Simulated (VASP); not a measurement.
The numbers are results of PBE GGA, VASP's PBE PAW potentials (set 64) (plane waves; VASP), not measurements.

VASP input:

### POSCAR
```
Rb atom
1
   12.0000000000     0.0000000000     0.0000000000
    0.0000000000    12.5000000000     0.0000000000
    0.0000000000     0.0000000000    13.0000000000
Rb
1
Direct
  0.0000000000   0.0000000000   0.0000000000
```

File KPOINTS:
```
kpoints
0
G
1 1 1
0 0 0
```

**INCAR**
```
SYSTEM = Rb atom
PREC = Normal
ENCUT = 520
EDIFF = 1E-6
NELM = 200
ALGO = All
LREAL = .FALSE.
LASPH = .TRUE.
ISMEAR = 0
SIGMA = 0.01
GGA = PE
LMAXMIX = 4
ISPIN = 2
MAGMOM = 1
LORBIT = 10
LWAVE = .FALSE.
LCHARG = .FALSE.
ISYM = 0
NUPDOWN = 1
```

POTCAR, in this order: Rb_sv (PBE.64 set). Program: vasp_gam. Read from the step before: WAVECAR.

Output

File OSZICAR:
```
       N       E                     dE             d eps       ncg     rms           ort
SDA:   1    -0.176458739181E+00   -0.17646E+00    0.00000E+00     9   0.105E-07   0.000E+00
SDA:   2    -0.176458742588E+00   -0.34069E-08   -0.43594E-08     9   0.567E-08  -0.413E-08
   1 F= -.17645874E+00 E0= -.17645874E+00  d E =-.293368E-16  mag=     1.0000
```

**OUTCAR**
```
------------------------ aborting loop because EDIFF is reached ----------------------------------------
  FORCE on cell =-STRESS in cart. coord.  units (eV):
  Direction    XX          YY          ZZ          XY          YZ          ZX
  --------------------------------------------------------------------------------------
  Total       -0.0710556     -0.0519874     -0.0382578      0.0000000      0.0000000     -0.0000000
  in kB       -0.0583814     -0.0427143     -0.0314337      0.0000000      0.0000000     -0.0000000
  external PRESSURE =      -0.0441765 kB  Pullay stress =       0.0000000 kB
  volume of cell :     1950.00
      direct lattice vectors                 reciprocal lattice vectors
    12.000000000  0.000000000  0.000000000     0.083333333  0.000000000  0.000000000
     0.000000000 12.500000000  0.000000000     0.000000000  0.080000000  0.000000000
     0.000000000  0.000000000 13.000000000     0.000000000  0.000000000  0.076923077
 POSITION                                       TOTAL-FORCE (eV/Angst)
 -----------------------------------------------------------------------------------
      0.00000      0.00000      0.00000        -0.000000     -0.000000     -0.000000
 -----------------------------------------------------------------------------------
    total drift:                               -0.000000     -0.000000     -0.000000
  FREE ENERGIE OF THE ION-ELECTRON SYSTEM (eV)
  ---------------------------------------------------
  free  energy   TOTEN  =        -0.1764587426 eV

  energy  without entropy=       -0.1764587426  energy(sigma->0) =       -0.17645874

 total charge

# of ion       s       p       d       tot
------------------------------------------
    1        1.973   5.309   0.000   7.282

 magnetization (x)

# of ion       s       p       d       tot
------------------------------------------
    1        0.044  -0.004   0.000   0.040
```
(Selected blocks of OUTCAR.)

The atom is in its ground configuration, with one unpaired 5s electron.

The cell is a free atom in a box.
